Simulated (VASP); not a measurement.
Wanted: the native input for a VASP 6.6.1 run.

```yaml
Task: single point
Functional: PBE
Potentials_or_basis: VASP PAW PBE potentials, release 64 (Pd, S)
Cutoff: 520 eV
k_mesh: 6 × 6 × 6
Occupations: fermi-dirac, width 0.02 eV
Spin: no spin polarisation
Dipole_correction: no
Further_INCAR_settings: ALGO = Normal; EDIFF = 1e-06; NBANDS = 18
```

The structure of PdS2 lies in POSCAR:

```
PdS2
1.0
    0.0000000000      2.9867026381      2.9867026381
    2.9867026381      0.0000000000      2.9867026381
    2.9867026381      2.9867026381      0.0000000000
Pd S
1 2
Direct
    0.0000000000      0.0000000000      0.0000000000
    0.2500000000      0.2500000000      0.2500000000
    0.7500000000      0.7500000000      0.7500000000
```

The cell was built by a generator and needn't be a form met in nature.

One way to write it, as run:

INCAR

```
PREC     = Accurate       # precision mode
ENCUT    = 520            # plane-wave cutoff, eV
EDIFF    = 1E-6           # SCF threshold, eV
ISMEAR   = -1             # smearing method
SIGMA    = 0.02           # smearing width, eV
LREAL    = False          # projectors in reciprocal space
LASPH    = True           # aspherical terms in the spheres
NELM     = 100            # most SCF steps
ALGO     = Normal         # electronic algorithm
ISIF     = 2              # what is computed and relaxed
LWAVE    = False          # write WAVECAR
LCHARG   = False          # write CHGCAR
GGA      = PE             # functional
NBANDS   = 18             # bands
```

KPOINTS

```
Automatic mesh
0
Gamma
  6 6 6
```

Potentials or basis: VASP PAW PBE potentials, release 64 (Pd, S).

Run with:

```console
$ cat potpaw_PBE.64/Pd/POTCAR potpaw_PBE.64/S/POTCAR > POTCAR
$ mpirun -np 1 vasp_std > vasp.out
```

Results of the run:

| Item | Value |
| --- | --- |
| Pressure | -0.3 GPa |
| Band gap on the k mesh | none (metal or under the smearing width) |

Run time: 7.2 s on 1 thread of Intel(R) Xeon(R) 6975P-C (Granite Rapids), on a shared host, peak memory 0.17 GiB.
